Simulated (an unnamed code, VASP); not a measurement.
# KLuSe2 (CuAu-ordered zincblende type (invented)) in two plane-wave programs, part 2 of 2

One calculation is typed for both programs; each brings its own data sets. How far apart do they land? The cell is generated by rule, not measured, and may not be a known phase. The cell is taken from a series of runs on this material, whose earlier steps may have relaxed, scaled, displaced or heated it; both programs get it as it stands.

VASP 6.6.1 and the unnamed code.

So far. Step 3 (VASP: relaxation of cell and atoms, PBEsol, pair 1): The data set Lu_3 holds the 4f electrons frozen in the core, so no f bands or f moments appear.

## Step 5: VASP: relaxation of cell and atoms, PBEsol, pair 2

Level of this step: PBEsol, 4f electrons in the core; plane waves and PAW (K_sv, Lu_3, Se); invented cell (VASP).

The relaxed volume is the usual yardstick between codes: in a stiff, nearly cubic crystal its relative difference is about their pressure difference at one cell divided by the bulk modulus.

Input file INCAR:

```
SYSTEM = KLuSe2
PREC = Accurate
ENCUT = 500
EDIFF = 1E-07
NELM = 120
ISMEAR = 0
SIGMA = 0.01
LREAL = .FALSE.
ALGO = Normal
GGA = PS
NBANDS = 21
LORBIT = 11
LWAVE = .FALSE.
LCHARG = .FALSE.
ISIF = 3
IBRION = 2
NSW = 80
EDIFFG = -0.005
LASPH = .TRUE.
GGA_COMPAT = .FALSE.
NELMIN = 4
EFERMI = MIDGAP
KPAR = 2
```

Input file POSCAR:

```
KLuSe2
1.0
    4.3454920000      0.0000000000      0.0000000000
    0.0000000000      4.3454920000      0.0000000000
    0.0000000000      0.0000000000      7.6636140000
K Lu Se
1 1 2
Direct
    0.0000000000      0.0000000000      0.0000000000
    0.5000000000      0.5000000000      0.5000000000
    0.0000000000      0.5000000000      0.3008164294
    0.5000000000      0.0000000000      0.6991835706
```

Input file KPOINTS:

```
Automatic mesh
0
Gamma
6 6 4
0 0 0
```

Potentials, in the order of the species: K_sv, Lu_3 and Se (PBE family, release 64).

Run with:

```bash
> mpirun -np 2 vasp_std
```

Numbers of over 12 decimals in the logs are rounded to 6 here.

Log:

```text
[banner, memory and clock lines left out]
running    2 mpi-ranks, on    1 nodes
[...]
[... a notice as in an earlier step ...]

 LDA part: xc-table for (Slater+PW92), standard interpolation
 POSCAR, INCAR and KPOINTS ok, starting setup
[...]
entering main loop
       N       E                     dE             d eps       ncg     rms          rms(c)
DAV:   1     0.181268694125E+03    0.18127E+03   -0.12541E+04  1890   0.128E+03
DAV:   2    -0.515962542647E+01   -0.18643E+03   -0.17779E+03  2104   0.419E+02
DAV:   3    -0.198716754438E+02   -0.14712E+02   -0.14598E+02  2074   0.906E+01
DAV:   4    -0.204414495016E+02   -0.56977E+00   -0.56871E+00  2202   0.128E+01
[...]
DAV:  15    -0.193960375702E+02   -0.39499E-06   -0.29816E-06  1723   0.927E-03    0.225E-03
DAV:  16    -0.193960376906E+02   -0.12048E-06   -0.26899E-07  1557   0.338E-03    0.861E-04
DAV:  17    -0.193960377083E+02   -0.17686E-07   -0.20839E-08  1009   0.275E-03
   1 F= -.19396038E+02 E0= -.19396038E+02  d E =-.193960E+02
[... from here on, the cycles between the ionic steps are left out ...]
   2 F= -.19396116E+02 E0= -.19396116E+02  d E =-.782771E-04
   3 F= -.19396159E+02 E0= -.19396159E+02  d E =-.121511E-03
   4 F= -.19396198E+02 E0= -.19396198E+02  d E =-.384465E-04
 trial-energy change:   -0.000038  1 .order   -0.000038   -0.000074   -0.000002
 step:   1.1379(harm=  1.1379)  dis= 0.00106  next Energy=   -19.396197 (dE=-0.382E-04)
 reached required accuracy - stopping structural energy minimisation
```

From OUTCAR (step 5):

```text
  Total        0.0016282      0.0016282      0.0010711      0.0000000      0.0000000      0.0000000
  in kB        0.0180064      0.0180064      0.0118462      0.0000000      0.0000000      0.0000000
  external PRESSURE =       0.0159530 kB  Pullay stress =       0.0000000 kB

 POSITION                                       TOTAL-FORCE (eV/Angst)
 -----------------------------------------------------------------------------------
      0.00000      4.34380      0.00000         0.000000     -0.000000      0.000000
      2.17190      2.17190      3.83896         0.000000     -0.000000      0.000000
      0.00000      2.17190      2.31403         0.000000      0.000000      0.000092
      2.17190      4.34380      5.36389         0.000000      0.000000     -0.000092
 -----------------------------------------------------------------------------------
    total drift:                                0.000000      0.000000     -0.000000

  FREE ENERGIE OF THE ION-ELECTRON SYSTEM (eV)
  ---------------------------------------------------
  free  energy   TOTEN  =       -19.3961976658 eV

  energy  without entropy=      -19.3961976658  energy(sigma->0) =      -19.39619767

[... 2 parts as in an earlier step ...]

[... 2 further parts left out ...]
[key lines of the parts left out:]
E-fermi :   0.9181
```

## Step 6: unnamed code: relaxation of cell and atoms, PBEsol, pair 2

The same cell, functional and mesh now go to the unnamed code, which takes its cutoff from its data sets.

The cell is taken from a series of runs on this material, whose earlier steps may have relaxed, scaled, displaced or heated it; both programs get it as it stands.

Input file input.yaml:

```yaml
crystal:
  lattice:
    - [4.3454923398, 0.0, 0.0]
    - [0.0, 4.3454923398, 0.0]
    - [0.0, 0.0, 7.663614254]
  atoms:
    - { symbol: K, position: [0.0, 0.0, 0.0] }
    - { symbol: Lu, position: [0.5, 0.5, 0.5] }
    - { symbol: Se, position: [0.0, 0.5, 0.3008164404] }
    - { symbol: Se, position: [0.5, 0.0, 0.6991835596] }
kpoints:
  mp_grid: { grid: [6, 6, 4] }
hamiltonian:
  xc: pbesol
scf:
  occupations: { method: fixed }
output:
  forces: true
  stress: true
  eigenvalues: true
relax:
  adjacent_minimum: "off"
  f_tol: 0.001
  max_steps: 60
  cell: { stress_tol: 0.01 }
```

Run with:

```bash
> dft run input.yaml --threads 2 --pin off --max-ram 5120MiB --backend cpu --events-out ev --progress --plain --runs-dir out
```

Log:

```text
[...]
Crystal: 4 atoms, lattice volume = 144.714 Å³
Basis set: ecut = 420 eV, 2841 PW (Γ), exchange–correlation on 60×60×108 points (8 copies of the dense FFT grid, shifted against one another)
Bands: 40, of which v1, the nominal top of the filled ones, is band 33 counted from 1 (32 counted from 0)
Symmetry: 8 space group operations
[...]
k-points: 30 of 144 (time reversal used)
[...]
--- Relaxed structure (4 steps of the walk, 4 accepted, 1 SCFs on fresh bases) ---
[...]
cell:  # Å, volume = 144.8032 Å³
    - [4.344000, 0.0, 0]
    - [0.0, 4.344000, 0.0]
    - [0, 0.0, 7.673589]
  atoms:
    - { symbol: K, position: [0, 0.0, 0] }
    - { symbol: Lu, position: [0.5, 0.5, 0.500000] }
    - { symbol: Se, position: [0, 0.5, 0.300827] }
    - { symbol: Se, position: [0.5, 0.0, 0.699173] }
[key lines of the parts left out:]
SCF converged after 9 iterations
Free energy (F): -26981.522522 eV
Fermi energy:    4.429754 eV
P = ⅓ Tr σ = -0.0014 GPa (-0.014 kbar)
```

Elapsed: 22 s, on 2 threads of Intel Xeon 6975P-C (Granite Rapids), shared host; peak memory 0.55 GiB.

## Step 7: Side by side

What differs besides the data sets and the points named for the pairs above, as far as they apply: fixed occupations in the unnamed code, narrow Gaussian smearing in VASP; the data sets hold 66 valence electrons in the unnamed code (on its default PAW (the set named soft_2) files) and 30 in VASP. Total energies have different zeros and are not compared.

The two programs side by side:

```
                                         quantity  unnamed   VASP  difference
                                      volume (Å³)  144.80  144.87     -0.05 %
edge a after relaxation, in the typed setting (Å)   4.344   4.344     +0.00 %
edge c after relaxation, in the typed setting (Å)   7.674   7.678     -0.06 %
```

## Step 8: What came out

```yaml
difference_in_edge_c_after_relaxation_in_the_typed_setting_relaxation_of_cell_and_atoms_pbesol_pair_1: -0.18 %
difference_in_edge_c_after_relaxation_in_the_typed_setting_relaxation_of_cell_and_atoms_pbesol_pair_2: -0.056 %
```

In words: The difference in edge c after relaxation, in the typed setting is -0.18 % (relaxation of cell and atoms, PBEsol, pair 1), within the 1.2 % picked in this series as the mark of a large difference, as far as the stopping tolerances let one tell. The data sets hold unlike numbers of valence electrons (66 in the unnamed code and 30 in VASP), so part of the differences may come from the potentials. Such differences can come from data sets, numerical settings and the points named under the comparisons, not from the functional's error against experiment.

[Lines on the potential files, build, host, timing and source positions are cut from VASP's logs without a mark.]

[Logs are printed without paths, hosts, clocks, repeated set-up lines and the standing remarks that a program may print on its own settings, such as how far it seeks lower states.]

[Hosts, paths, dates, database ids (printed as entryN), source tags and the programs' standing remarks are cut or masked in the printed files.]

[VASP runs that did not converge can be left out without a line of their own.]
